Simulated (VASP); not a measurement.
Output of a VASP run:

### OSZICAR
```
...
DAV:   6    -0.220999081851E+02    0.41686E-04   -0.82795E-05   707   0.655E-02    0.269E-02
DAV:   7    -0.220999044263E+02    0.37587E-05   -0.11300E-05   685   0.207E-02    0.160E-02
DAV:   8    -0.220999038352E+02    0.59113E-06   -0.99303E-07   416   0.948E-03
   9 F= -.22099904E+02 E0= -.22099904E+02  d E =-.138976E-02
       N       E                     dE             d eps       ncg     rms          rms(c)
DAV:   1    -0.221393361064E+02   -0.39432E-01   -0.36390E+00   510   0.118E+01    0.183E+00
DAV:   2    -0.221156212576E+02    0.23715E-01   -0.17196E-01   510   0.307E+00    0.124E+00
DAV:   3    -0.221075187866E+02    0.81025E-02   -0.10522E-02   640   0.694E-01    0.744E-01
DAV:   4    -0.221018261966E+02    0.56926E-02   -0.10190E-02   616   0.569E-01    0.227E-01
DAV:   5    -0.221010769376E+02    0.74926E-03   -0.17582E-03   685   0.257E-01    0.176E-01
DAV:   6    -0.221009188425E+02    0.15810E-03   -0.35366E-04   714   0.134E-01    0.603E-02
DAV:   7    -0.221008979979E+02    0.20845E-04   -0.58920E-05   699   0.455E-02    0.361E-02
DAV:   8    -0.221008937363E+02    0.42616E-05   -0.59517E-06   566   0.226E-02    0.146E-02
DAV:   9    -0.221008917578E+02    0.19786E-05   -0.10669E-05   678   0.220E-02    0.557E-03
DAV:  10    -0.221008917572E+02    0.50704E-09   -0.78741E-07   479   0.768E-03
  10 F= -.22100892E+02 E0= -.22100892E+02  d E =-.237768E-02
       N       E                     dE             d eps       ncg     rms          rms(c)
DAV:   1    -0.222414539034E+02   -0.14056E+00   -0.14144E+01   517   0.233E+01    0.393E+00
DAV:   2    -0.221598656922E+02    0.81588E-01   -0.67490E-01   517   0.603E+00    0.257E+00
DAV:   3    -0.221294839831E+02    0.30382E-01   -0.37274E-02   640   0.133E+00    0.162E+00
DAV:   4    -0.221057444018E+02    0.23740E-01   -0.39113E-02   616   0.110E+00    0.505E-01
DAV:   5    -0.221022562788E+02    0.34881E-02   -0.87032E-03   678   0.552E-01    0.332E-01
DAV:   6    -0.221017821674E+02    0.47411E-03   -0.16199E-03   722   0.279E-01    0.135E-01
DAV:   7    -0.221016625920E+02    0.11958E-03   -0.38072E-04   692   0.109E-01    0.879E-02
DAV:   8    -0.221016246562E+02    0.37936E-04   -0.40396E-05   566   0.586E-02    0.378E-02
DAV:   9    -0.221015946658E+02    0.29990E-04   -0.78880E-05   671   0.574E-02    0.178E-02
DAV:  10    -0.221015931208E+02    0.15450E-05   -0.54744E-06   713   0.172E-02    0.122E-02
DAV:  11    -0.221015922372E+02    0.88360E-06   -0.11191E-06   556   0.728E-03
  11 F= -.22101592E+02 E0= -.22101592E+02  d E =-.307816E-02
       N       E                     dE             d eps       ncg     rms          rms(c)
DAV:   1    -0.221064777446E+02   -0.48846E-02   -0.21445E-01   587   0.303E+00    0.683E-01
DAV:   2    -0.221034816904E+02    0.29961E-02   -0.94686E-03   594   0.730E-01    0.277E-01
DAV:   3    -0.221024866820E+02    0.99501E-03   -0.13129E-03   615   0.237E-01    0.127E-01
DAV:   4    -0.221020794199E+02    0.40726E-03   -0.86386E-04   629   0.183E-01    0.104E-01
DAV:   5    -0.221020346834E+02    0.44736E-04   -0.38899E-05   800   0.427E-02    0.760E-02
DAV:   6    -0.221019951060E+02    0.39577E-04   -0.48393E-05   664   0.363E-02    0.960E-03
DAV:   7    -0.221019926113E+02    0.24947E-05   -0.16427E-06   594   0.822E-03    0.746E-03
DAV:   8    -0.221019915940E+02    0.10173E-05   -0.87868E-07   536   0.550E-03    0.293E-03
DAV:   9    -0.221019915647E+02    0.29331E-07   -0.22673E-07   409   0.348E-03
  12 F= -.22101992E+02 E0= -.22101992E+02  d E =-.399328E-03
```

OUTCAR:
```
------------------------ aborting loop because EDIFF is reached ----------------------------------------
  FORCE on cell =-STRESS in cart. coord.  units (eV):
  Direction    XX          YY          ZZ          XY          YZ          ZX
  --------------------------------------------------------------------------------------
  Total        0.0533588      0.0533588      0.0088051      0.0000000      0.0000000     -0.0000000
  in kB        0.9380661      0.9380660      0.1547968      0.0000000      0.0000000     -0.0000000
  external PRESSURE =       0.6769763 kB  Pullay stress =       0.0000000 kB
  volume of cell :       91.13
      direct lattice vectors                 reciprocal lattice vectors
     1.835128633 -3.178535809  0.000000000     0.272460465 -0.157305134 -0.000000000
     1.835128633  3.178535809 -0.000000000     0.272460465  0.157305134 -0.000000000
     0.000000000 -0.000000000  7.811958826    -0.000000000  0.000000000  0.128008867
  FREE ENERGIE OF THE ION-ELECTRON SYSTEM (eV)
  ---------------------------------------------------
  free  energy   TOTEN  =       -22.1019915647 eV

  energy  without entropy=      -22.1019915647  energy(sigma->0) =      -22.10199156

 reached required accuracy - stopping structural energy minimisation
```
(Selected blocks of OUTCAR.)

File POSCAR:
```
HfS2
1
    1.8378657440    -3.1832766237    -0.0000000000
    1.8378657440     3.1832766237    -0.0000000000
   -0.0000000000    -0.0000000000     7.2405348631
Hf S
1 2
Direct
  0.0000000000   0.0000000000   0.0000000000
  0.3333330000   0.6666670000   0.1989680894
  0.6666670000   0.3333330000   0.8010319106
```

Task: Reconstruct the remaining input files.

Result: This is not unique; one that fits is the input of the run itself, revPBE GGA, plane waves, VASP's PBE PAW potentials (set 64).

### INCAR
```
LCHARG=F
ISIF=3   ! ions, shape and volume
LMAXMIX=6   ! l cut-off of mixed one-centre charges
SYSTEM=HfS2
NSW=60   ! most ionic steps
IBRION=2   ! conjugate gradients
ENCUT=520
LREAL=F   ! projection in real space or not
LASPH=T   ! aspherical one-centre terms
PREC=Accurate
EDIFF=1E-6
LWAVE=F
ISMEAR=0
SIGMA=0.05   ! width (eV)
EDIFFG=-0.02   ! ionic stop
GGA=RE
ALGO=Normal
NELM=100
```

KPOINTS:
```
Automatic mesh
0
Gamma
6 6 3
0 0 0
```

POTCAR, in this order: Hf_pv S (PBE.64 set). Program: vasp_std.

Energy and stress use the plane-wave basis of the starting cell. Without a dispersion term in the relaxation, distances and binding between the weakly bound layers, chains or molecules are unreliable, and so is what depends on them.

The compound is HfS2 in the 1T layered structure. This run relaxes it. Symmetry was kept, so distortions that lower it aren't found. The start is the result of an earlier pass.
